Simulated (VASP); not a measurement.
# TaMo2N2 (a cell with a defect) in VASP: further runs

Runs on TaMo2N2 (a cell with a defect). Level: PBE. Tasks: single point.

Everything below comes from runs of VASP 6.6.1. Logs are shortened: lines on timing, memory, paths and dates and some standing lists are left out, and cuts for length are marked.

**1. Starting point**

The cell holds a defect, 5 atoms: a = 3.034 Å, b = 3.047 Å, c = 7.709 Å, α = 89.70°, β = 90.64°, γ = 90.15°.

The cell was built by a generator and needn't be a form met in nature.

**2. Single point, PBE**

The input, INCAR:

```
SYSTEM = TaMo2N2
ALGO = Normal
EDIFF = 1E-6
ENCUT = 520
GGA = PE
ISIF = 2
ISMEAR = -1
LASPH = .True.
LCHARG = .False.
LREAL = .False.
LWAVE = .False.
NBANDS = 32
NELM = 100
PREC = Accurate
SIGMA = 0.1
```

The input, KPOINTS:

```
k-points
0
Gamma
  5 5 2
  0 0 0
```

The input, POSCAR:

```
TaMo2N2
1.0
    3.0336900000     -0.0038940000     -0.0170330000
   -0.0038940000      3.0467010000      0.0079800000
   -0.0431210000      0.0202020000      7.7086220000
Mo Ta N
2 1 2
Direct
    0.0380854857      0.5038511235      0.8967222648
    0.5210126684      0.0155070134      0.0888323053
    0.9272353674      0.4864900489      0.3221926577
    0.9776407703      0.4614044945      0.6354518547
    0.4556635218      0.9822945964      0.3522138725
```

Potentials or basis: VASP PAW PBE potentials, release 64 (Mo_sv, Ta_pv, N).

Run with:

```console
$ cat potpaw_PBE.64/Mo_sv/POTCAR potpaw_PBE.64/Ta_pv/POTCAR potpaw_PBE.64/N/POTCAR > POTCAR
$ mpirun -np 1 vasp_std > vasp.out
```

OUTCAR:

```text
SYSTEM = TaMo2N2
   EDIFF = 1E-6
   ENCUT = 520
   GGA = PE
   ISIF = 2
   ISMEAR = -1
   LASPH = .True.
   LREAL = .False.
   NELM = 100
   PREC = Accurate

 ion  position               nearest neighbor table
   1  0.038  0.504  0.897-   4 2.03   2 2.55   2 2.59   2 2.62   2 2.68   3 3.30
   2  0.521  0.016  0.089-   5 2.04   1 2.55   1 2.59   3 2.60   1 2.62   1 2.68   3 2.70   3 2.94
                             3 3.02
   3  0.927  0.486  0.322-   5 2.10   5 2.11   5 2.21   5 2.23   4 2.42   2 2.60   2 2.70   2 2.94
                             2 3.02   1 3.30
   4  0.978  0.461  0.635-   1 2.03   3 2.42
   5  0.456  0.982  0.352-   2 2.04   3 2.10   3 2.11   3 2.21   3 2.23

  LATTYP: Found a triclinic cell.
 ALAT       =     3.0467139392
 B/A-ratio  =     1.4093867182
 C/A-ratio  =     3.8150342093
 COS(alpha) =     0.0003768314
 COS(beta)  =     0.5290664334
 COS(gamma) =     0.7077082652

  Lattice vectors:

 A1 = (   0.0038940000,  -3.0467010000,  -0.0079800000)
 A2 = (  -3.0297960000,  -3.0428070000,   0.0090530000)
 A3 = (   6.1182890000,  -6.1213920000,  -7.7586480000)

Analysis of symmetry for initial positions (statically):
=====================================================================
 Subroutine PRICEL returns:
 Original cell was already a primitive cell.

 Routine SETGRP: Setting up the symmetry group for a
 triclinic supercell.

 Subroutine GETGRP returns: Found  1 space group operations
 (whereof  1 operations were pure point group operations)
 out of a pool of  2 trial point group operations.

The static configuration has the point symmetry C_1 .

Analysis of symmetry for dynamics (positions and initial velocities):
=====================================================================
 Subroutine PRICEL returns:
 Original cell was already a primitive cell.

 Routine SETGRP: Setting up the symmetry group for a
 triclinic supercell.

 Subroutine GETGRP returns: Found  1 space group operations
 (whereof  1 operations were pure point group operations)
 out of a pool of  2 trial point group operations.

The dynamic configuration has the point symmetry C_1 .

 Subroutine INISYM returns: Found  1 space group operations
 (whereof  1 operations are pure point group operations),
 and found     1 'primitive' translations

----------------------------------------------------------------------------------------

                                     Primitive cell

  volume of cell :      71.2460

  direct lattice vectors                    reciprocal lattice vectors
     3.033690000 -0.003894000 -0.017033000     0.329642452  0.000416490  0.001842884
    -0.003894000  3.046701000  0.007980000     0.000416490  0.328226652 -0.000857854
    -0.043121000  0.020202000  7.708622000     0.000727948 -0.000338861  0.129729832

  length of vectors
     3.033740316  3.046713939  7.708769077     0.329647867  0.328228037  0.129732317

  position of ions in fractional coordinates (direct lattice)
     0.038085486  0.503851123  0.896722265
     0.521012668  0.015507013  0.088832305
     0.927235367  0.486490049  0.322192658
     0.977640770  0.461404495  0.635451855
     0.455663522  0.982294596  0.352213873

  ion indices of the primitive-cell ions
   primitive index   ion index
                 1           1
                 2           2
                 3           3
                 4           4
                 5           5

----------------------------------------------------------------------------------------

 KPOINTS: k-points

Automatic generation of k-mesh.
 Grid dimensions read from file:
 generate k-points for:    5    5    2

 Generating k-lattice:

  Cartesian coordinates                     Fractional coordinates (reciprocal lattice)
     0.065928490  0.000083298  0.000368577     0.200000000  0.000000000  0.000000000
     0.000083298  0.065645330 -0.000171571     0.000000000  0.200000000  0.000000000
     0.000363974 -0.000169431  0.064864916    -0.000000000  0.000000000  0.500000000

  Length of vectors
     0.065929573  0.065645607  0.064866158

  Shift w.r.t. Gamma in fractional coordinates (k-lattice)
     0.000000000  0.000000000  0.000000000

 Subroutine IBZKPT returns following result:
 ===========================================

 Found     26 irreducible k-points:

 Following reciprocal coordinates:
            Coordinates               Weight
  0.000000  0.000000  0.000000      1.000000
  0.200000  0.000000  0.000000      2.000000
  0.400000  0.000000  0.000000      2.000000
  0.000000  0.200000 -0.000000      2.000000
  0.200000  0.200000  0.000000      2.000000
  0.400000  0.200000 -0.000000      2.000000
[... 16 lines left out ...]
  0.200000  0.400000  0.500000      2.000000
  0.400000  0.400000  0.500000      2.000000
 [... further k-points ...]
   k-points           NKPTS =     26   k-points in BZ     NKDIM =     26   number of bands    NBANDS=     32
   number of dos      NEDOS =    301   number of ions     NIONS =      5
   total plane-waves  NPLWV =  34560
   dimension x,y,z NGX =    24 NGY =   24 NGZ =   60
   dimension x,y,z NGXF=    48 NGYF=   48 NGZF=  120
   ions per type =               2   1   2
   NGX,Y,Z   is equivalent  to a cutoff of  13.15, 13.10, 12.94 a.u.
   NGXF,Y,Z  is equivalent  to a cutoff of  26.30, 26.19, 25.88 a.u.
 SYSTEM =  TaMo2N2
   PREC   = accura    normal or accurate (medium, high low for compatibility)
   ISTART =      0    job   : 0-new  1-cont  2-samecut
   ICHARG =      2    charge: 1-file 2-atom 10-const
   ISPIN  =      1    spin polarized calculation?
   LNONCOLLINEAR =      F non collinear calculations
   LSORBIT =      F    spin-orbit coupling
   LASPH  =      T    aspherical Exc in radial PAW
   ENCUT  =  520.0 eV  38.22 Ry    6.18 a.u.   5.64  5.66 14.33*2*pi/ulx,y,z
   NELM   =    100;   NELMIN=  2; NELMDL= -5     # of ELM steps
   EDIFF  = 0.1E-05   stopping-criterion for ELM
   LREAL  =      F    real-space projection
   EDIFFG = 0.1E-04   stopping-criterion for IOM
   NSW    =      0    number of steps for IOM
   IBRION =     -1    ionic relax: 0-MD 1-quasi-New 2-CG
   NFREE  =      0    steps in history (QN), initial steepest desc. (CG)
   ISIF   =      2    stress and relaxation
   ISYM   =      2    0-nonsym 1-usesym 2-fastsym
   POTIM  = 0.5000    time-step for ionic-motion
   TEBEG  =    0.0;   TEEND  =   0.0 temperature during run
   PSTRESS=    0.0 pullay stress
   NELECT =      49.0000    total number of electrons
   NUPDOWN=      -1.0000    fix difference up-down
   EMIN   =  10.00;   EMAX   =-10.00  energy-range for DOS
   EFERMI =   0.00;   METHOD = LEGACY
   ISMEAR =    -1;   SIGMA  =   0.10  broadening in eV -4-tet -1-fermi 0-gaus
   EFERMI_NEDOS =   21; number of points for ismear=-14 and -15
   IALGO  =     38    algorithm
   IMIX   =      4    mixing-type and parameters
     AMIX     =   0.40;   BMIX     =  1.00
     AMIX_MAG =   1.60;   BMIX_MAG =  1.00
  volume/ion in A,a.u.               =      14.25        96.16
  Fermi-wavevector in a.u.,A,eV,Ry     =   1.445063  2.730773 28.411772  2.088206
  Thomas-Fermi vector in A             =   2.563287
   LORBIT       =      0    0 simple, 1 ext, 2 COOP (PROOUT), +10 PAW based schemes
   GGA     = PE    functional components
   LHFCALC =     F    Hartree Fock is set to
   AEXX    =    0.0000 exact exchange contribution
   IVDW    =     0    specifies the selected vdW correction
   LEPSILON=     F    determine dielectric tensor
   LRPA    =     F    only Hartree local field effects (RPA)
 non-spin polarized calculation
  energy-cutoff  :      520.00
  volume of cell :       71.25
 maximum number of plane-waves:      1931
   NGX = 11   NGY = 11   NGZ = 29

 number of electron      49.0000005 magnetization

 Free energy of the ion-electron system (eV)
  ---------------------------------------------------
  ext. energy  EPLUGINS =         0.00000000
  ---------------------------------------------------
  free energy    TOTEN  =       -49.60259940 eV

  energy without entropy =      -49.50713509  energy(sigma->0) =      -49.55486724

 E-fermi :   7.0119     XC(G=0): -11.9530

 val. band max:        6.9944552903   @ k =   0.2000   0.0000   0.5000
 cond. band min:       7.0587127128   @ k =   0.0000   0.4000   0.5000
 fundamental gap:      0.0642574225
 Fermi energy:         7.0119416125

 k-point     1 :       0.0000    0.0000    0.0000
  band No.  band energies     occupation
      1     -53.6239      2.00000
      2     -53.1443      2.00000
      3     -28.1504      2.00000
      4     -27.8455      2.00000
      5     -27.7352      2.00000
      6     -27.6739      2.00000
[... 24 lines left out ...]
     31      10.1858      0.00000
     32      10.8633      0.00000

 k-point     2 :       0.2000    0.0000    0.0000
  band No.  band energies     occupation
      1     -53.5867      2.00000
      2     -53.1593      2.00000
      3     -28.2491      2.00000
      4     -27.9631      2.00000
      5     -27.7908      2.00000
      6     -27.7620      2.00000
[... 24 lines left out ...]
     31      10.6016      0.00000
     32      10.7244      0.00000

 k-point     3 :       0.4000    0.0000    0.0000
  band No.  band energies     occupation
      1     -53.5171      2.00000
      2     -53.1928      2.00000
      3     -28.4751      2.00000
      4     -28.2099      2.00000
      5     -27.9501      2.00000
      6     -27.6557      2.00000
[... 24 lines left out ...]
     31      10.8576      0.00000
     32      11.2591      0.00000

 k-point     4 :       0.0000    0.2000   -0.0000
  band No.  band energies     occupation
      1     -53.5868      2.00000
      2     -53.1604      2.00000
      3     -28.2314      2.00000
      4     -28.0573      2.00000
      5     -27.7896      2.00000
      6     -27.6840      2.00000
[... 654 lines left out ...]
     31      10.7531      0.00000
     32      11.1745      0.00000

 k-point    23 :       0.2000    0.4000    0.5000
  band No.  band energies     occupation
      1     -53.5014      2.00000
      2     -53.1880      2.00000
      3     -28.4118      2.00000
      4     -28.2241      2.00000
      5     -28.0265      2.00000
      6     -27.7742      2.00000
[... 24 lines left out ...]
     31      11.0856      0.00000
     32      11.3090      0.00000

 k-point    24 :       0.4000    0.4000    0.5000
  band No.  band energies     occupation
      1     -53.4763      2.00000
      2     -53.1749      2.00000
      3     -28.3651      2.00000
      4     -28.3163      2.00000
      5     -28.0663      2.00000
      6     -27.9598      2.00000
[... 24 lines left out ...]
     31      11.6001      0.00000
     32      11.8589      0.00000

 [... further k-points ...]

------------------------ aborting loop because EDIFF is reached ----------------------------------------

  FORCE on cell =-STRESS in cart. coord.  units (eV):
  Direction    XX          YY          ZZ          XY          YZ          ZX
  --------------------------------------------------------------------------------------
  -------------------------------------------------------------------------------------
  Total        3.9816298      4.1054606     -4.2255837      0.1115007      0.2577173      1.6622315
  in kB       89.5387439     92.3234453    -95.0247701      2.5074229      5.7955380     37.3802005
  external PRESSURE =      28.9458064 kB  Pullay stress =       0.0000000 kB

 VOLUME and BASIS-vectors are now :
 -----------------------------------------------------------------------------
  energy-cutoff  :      520.00
  volume of cell :       71.25
      direct lattice vectors                 reciprocal lattice vectors
     3.033690000 -0.003894000 -0.017033000     0.329642452  0.000416490  0.001842884
    -0.003894000  3.046701000  0.007980000     0.000416490  0.328226652 -0.000857854
    -0.043121000  0.020202000  7.708622000     0.000727948 -0.000338861  0.129729832

 POSITION                                       TOTAL-FORCE (eV/Angst)
 -----------------------------------------------------------------------------------
      0.07491      1.55305      6.91587        -0.582573      0.066699     -5.768155
      1.57670      0.04701      0.67602        -1.194378     -0.839992     -2.432500
      2.79716      1.48509      2.47175         2.330238      0.175991      4.378739
      2.93666      1.41479      4.88549         0.145785      0.371312      2.911693
      1.36333      2.99810      2.71516        -0.699073      0.225989      0.910223
 -----------------------------------------------------------------------------------
    total drift:                                0.000081      0.000059     -0.002700

  FREE ENERGIE OF THE ION-ELECTRON SYSTEM (eV)
  ---------------------------------------------------
  free  energy   TOTEN  =       -49.6025993972 eV

  energy  without entropy=      -49.5071350907  energy(sigma->0) =      -49.55486724
```

It took 81 s on 1 thread of Intel Xeon Platinum 8259CL at 2.50GHz (Skylake/Cascade Lake), shared host; peak memory 0.21 GiB.

What came out:

| Quantity | Value |
| --- | --- |
| Free energy | -49.6026 eV |
| Pressure | 2.9 GPa |
| Largest force | 5.798 eV/Å |
| Band gap on the k mesh | none (metal or under the smearing width) |

Forces in eV/Å, atoms in the order of the input:
```
Mo  -0.583  0.067 -5.768
Mo  -1.194 -0.840 -2.433
Ta   2.330  0.176  4.379
N    0.146  0.371  2.912
N   -0.699  0.226  0.910
```

Stress tensor (GPa, compression positive):
```
 8.95  0.25  3.74
 0.25  9.23  0.58
 3.74  0.58 -9.50
```

Levels at points of the mesh, in eV from the Fermi level:
| k point | band 23 | band 24 | band 25 | band 26 | band 27 | band 28 |
| --- | --- | --- | --- | --- | --- | --- |
| (0.00, 0.00, 0.00) | -0.50 | -0.41 | -0.29 | 0.46 | 0.90 | 2.29 |
| (0.00, 0.00, 0.50) | -0.84 | 0.13 | 0.22 | 0.66 | 1.15 | 1.58 |

Caveat: the k mesh is coarse (spacing up to 0.41 Å⁻¹), so the values aren't converged.

**3. Single point, PBE**

The input, INCAR:

```
SYSTEM = TaMo2N2
PREC     = Accurate       ! precision mode
ENCUT    = 520            ! plane-wave cutoff, eV
EDIFF    = 1E-7           ! SCF threshold, eV
ISMEAR   = -1             ! smearing method
SIGMA    = 0.1            ! smearing width, eV
LREAL    = .False.        ! projectors in reciprocal space
LASPH    = .True.         ! aspherical terms in the spheres
NELM     = 100            ! most SCF steps
ALGO     = Normal         ! electronic algorithm
ISIF     = 2              ! what is computed and relaxed
LWAVE    = .False.        ! write WAVECAR
LCHARG   = .False.        ! write CHGCAR
GGA      = PE             ! functional
NBANDS   = 32             ! bands
```

The input, KPOINTS:

```
regular mesh
0
Gamma
  5 5 2
  0 0 0
```

The input, POSCAR:

```
TaMo2N2
1.0
    3.0336900000     -0.0038940000     -0.0170330000
   -0.0038940000      3.0467010000      0.0079800000
   -0.0431210000      0.0202020000      7.7086220000
Mo Ta N
2 1 2
Direct
    0.0372362072      0.5159384814      0.8887095586
    0.5101286496      0.0040693682      0.0845605801
    0.9349346433      0.4884585376      0.3238055832
    0.9846629623      0.4792973226      0.6704111282
    0.4254084033      0.9890703025      0.3554133541
```

Potentials or basis: VASP PAW PBE potentials, release 64 (Mo_sv, Ta_pv, N).

Run with:

```console
$ cat potpaw_PBE.64/Mo_sv/POTCAR potpaw_PBE.64/Ta_pv/POTCAR potpaw_PBE.64/N/POTCAR > POTCAR
$ mpirun -np 1 vasp_std > vasp.out
```

It took 87 s on 1 thread of Intel Xeon Platinum 8259CL at 2.50GHz (Skylake/Cascade Lake), shared host; peak memory 0.21 GiB.

It converged, with:

| Property | Result |
| --- | --- |
| Free energy | -50.3412 eV |
| Pressure | 9.8 GPa |
| Largest force | 3.238 eV/Å |
| Band gap on the k mesh | none (metal or under the smearing width) |

Forces in eV/Å, atoms in the order of the input:
```
Mo  -0.593 -0.261 -0.861
Mo  -0.432  0.179 -0.171
Ta   0.503  0.063  3.198
N   -0.175  0.011 -2.636
N    0.698  0.008  0.470
```

Stress tensor (GPa, compression positive):
```
 8.53  0.25  6.03
 0.25  8.27  1.88
 6.03  1.88 12.46
```

Levels at points of the mesh, in eV from the Fermi level:
| k point | band 23 | band 24 | band 25 | band 26 | band 27 | band 28 |
| --- | --- | --- | --- | --- | --- | --- |
| (0.00, 0.00, 0.00) | -1.34 | -0.40 | -0.32 | 0.72 | 0.97 | 2.49 |
| (0.00, 0.00, 0.50) | -1.33 | -0.22 | -0.04 | 0.74 | 1.09 | 2.34 |

Caveat: the k mesh is coarse (spacing up to 0.41 Å⁻¹), so the values aren't converged.
